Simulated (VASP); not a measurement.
A convergence study with VASP on Gd (hcp): one setting is varied, all else stays as given below, so the limit is that of these other settings.

```xyz
2
Lattice="1.8150 -3.1437 0.0000 1.8150 3.1437 0.0000 0.0000 0.0000 5.7800" Properties=species:S:1:pos:R:3 pbc="T T T"
Gd     1.8150     1.0479     1.4450
Gd     1.8150    -1.0479     4.3350
```

These are PBE GGA, VASP's PBE PAW potentials (set 64) (plane waves; VASP) values and carry that method's errors. The tightest run used: 550 eV cut-off, 17×17×9 Monkhorst-Pack mesh, first-order Methfessel-Paxton smearing of 0.10 eV, potentials Gd_3.

The 4f electrons are frozen in the core of the lanthanide potential, so the 4f levels and their magnetism are missing from this metal. Mesh directions with an even number of points are shifted off Γ, and in the hexagonal plane this shift breaks the lattice's symmetry.

```csv
setting,E (eV/atom),pressure (GPa),irreducible k-points
1×1×1 mesh,-5.1782,24.99,1
2×2×1 mesh,-4.4302,1.28,2
3×3×2 mesh,-4.6237,-1.21,3
4×4×2 mesh,-4.5976,-0.01,6
5×5×3 mesh,-4.5561,-0.02,10
6×6×3 mesh,-4.5917,-0.72,24
7×7×4 mesh,-4.5871,-0.30,16
8×8×4 mesh,-4.5878,-0.35,40
```

Q: These are the cheaper rows. Estimate the results at 17×17×9 mesh, and how far the last row shown lies from them.

A: 
| quantity | tightest run | last row shown is off by |
|---|---|---|
| E (eV/atom) | -4.5803 | -0.0075 |
| pressure (GPa) | -0.17 | -0.18 |

The crystal is elemental Gd in the hcp structure. The cell was not relaxed at this level.
